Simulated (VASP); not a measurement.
Collinear spin orders of FeCo (space group Pm-3m), each at the geometry relaxed in the ferromagnetic state (one order's cell is shown).

Consider the following.

```yaml
crystal:
  lattice:
    - [2.83293, 0.00000, 0.00000]
    - [0.00000, 2.83293, 0.00000]
    - [0.00000, 0.00000, 2.83293]
  atoms:
    - { symbol: Fe, position: [0.00000, 0.00000, 0.00000] }
    - { symbol: Co, position: [0.50000, 0.50000, 0.50000] }
```

All values below come from r2SCAN meta-GGA, VASP's PBE PAW potentials (set 64) (plane waves; VASP). Run with 400 eV cut-off, 14×14×14 Γ-centred mesh, Gaussian smearing of 0.050 eV, potentials Fe Co.

The cells have different k-meshes, which leaves a few meV/atom of noise. The run has a spin-polarised start.

Which of these orders lies lowest, and by how much: moments alternating along a1 (doubled cell); ferromagnetic?

The order «ferromagnetic» lies lowest, by 377.9 meV/atom.
```csv
order,energy over the lowest (meV/atom),largest site moment (μB)
moments alternating along a1 (doubled cell),377.9,3.09
ferromagnetic,0.0,3.02
```

Started as moments of sites 2 reversed, the moments did not keep their order.

The structure comes from a computed database's FeCo entry (Pm-3m); how it stands against other phases isn't given here. It was relaxed first.
